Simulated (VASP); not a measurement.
A cell of AlSb (zinc blende) near equilibrium:

```
AlSb
1.0
    0.00000     3.08421     3.08421
    3.08421     0.00000     3.08421
    3.08421     3.08421     0.00000
Al Sb
1 1
Direct
  0.00000   0.00000   0.00000
  0.25000   0.25000   0.25000
```

The numbers are results of PBEsol GGA, VASP's PBE PAW potentials (set 64) (plane waves; VASP), not measurements.

Unless said otherwise, spin-orbit coupling is left out, though it shifts the bands of the heavy elements here.

| run | ΔE (meV/atom) | σxx | σyy | σzz | largest shear component, with its sign (GPa) | largest force (eV/Å) | gap (eV) |
|---|---|---|---|---|---|---|---|
| as it is | 0.0 | 0.01 | 0.01 | 0.01 | 0.00 | 0.000 | 1.14 |
| after one change | 0.3 | 0.01 | 0.01 | 0.01 | 0.37 | 0.000 | 1.08 |
Stress is in GPa, positive when the cell is compressed; gaps are those on the k-mesh, and 0.00 means metallic.

**Question.** What was changed between the two runs?
A. atom 2 (Sb) moved by 0.100 Å along z
B. shear strain γ_xz = -1.0 % with the ions relaxed
C. shear strain γ_xz = +2.0 %
D. biaxial strain of +2.0 % in the xy plane

**Answer.** B, shear strain γ_xz = -1.0 % with the ions relaxed

The compound is AlSb in the zinc blende structure.
